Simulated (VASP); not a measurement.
Calculation: PBE GGA + U (Dudarev), VASP's PBE PAW potentials (set 64) (plane waves; VASP).

A VASP calculation is set up with these files.

**POSCAR**
```
RuS
1
    0.0000000000     2.4675580000     2.4675580000
    2.4675580000     0.0000000000     2.4675580000
    2.4675580000     2.4675580000     0.0000000000
S Ru
1 1
Direct
  0.0000000000   0.0000000000   0.0000000000
  0.5000000000   0.5000000000   0.5000000000
```

KPOINTS:
```
Regular mesh
0
gamma
  9 9 9
```

### INCAR
```
! general
SYSTEM  =RuS
PREC    =Accurate
ENCUT   =300   ! plane-wave cut-off (eV)
LREAL   =F
LASPH   =T   ! aspherical one-centre terms

! electronic loop
EDIFF   =1E-6
NELM    =100   ! most electronic steps
ALGO    =Normal   ! blocked Davidson
LMAXMIX =4

! smearing
ISMEAR  =0   ! Gaussian
SIGMA   =0.05   ! width (eV)

! functional
GGA     =PE   ! PBE

! DFT+U
LDAU    =T
LDAUTYPE=2
LDAUL   =-1 2
LDAUU   =0 3.0
LDAUJ   =0 0

! ions
ISIF    =2   ! forces and stress, cell fixed

! output
LWAVE   =F
LCHARG  =F
```

POTCAR, in this order: S Ru_pv (PBE.64 set). Program: vasp_std.

At this cut-off the stress carries a Pulay error, which pulls relaxed volumes low.

Problem. What does the run give for the energy per atom (σ→0), pressure, band gap (on the k-mesh)?

Solution. 
```yaml
energy per atom (σ→0): -4.814 eV/atom
band gap (on the k-mesh): none (metal, semimetal or under 0.01 eV)
pressure: 1.84 GPa
```

OSZICAR:
```
...
DAV:   8    -0.958928843017E+01   -0.15648E+00   -0.25446E-01  1088   0.224E+00    0.111E+00
DAV:   9    -0.962276156465E+01   -0.33473E-01   -0.77625E-02  1112   0.164E+00    0.567E-01
DAV:  10    -0.962917169020E+01   -0.64101E-02   -0.24446E-02  1076   0.113E+00    0.231E-01
DAV:  11    -0.962927245897E+01   -0.10077E-03   -0.91058E-04  1094   0.268E-01    0.119E-01
DAV:  12    -0.962951768734E+01   -0.24523E-03   -0.11942E-03  1076   0.187E-01    0.408E-02
DAV:  13    -0.962951924322E+01   -0.15559E-05   -0.10555E-04  1130   0.747E-02    0.953E-03
DAV:  14    -0.962951873698E+01    0.50624E-06   -0.61292E-06  1140   0.173E-02
   1 F= -.96295187E+01 E0= -.96285496E+01  d E =-.193835E-02
```

The structure was generated: RuS was put into an ordered model structure, which need not be its known phase. The cell was not relaxed at this level. The run is one of a series of settings (LDAU = .TRUE., LDAUJ = 0 0, LDAUL = -1 2, LDAUTYPE = 2, LDAUU = 0 3.0 against the base run), some of them coarse on purpose. The run is not spin-polarised, so magnetic states, which a U on Ru can favour, were not tried. A gapless solution with U can also be a metastable orbital state.
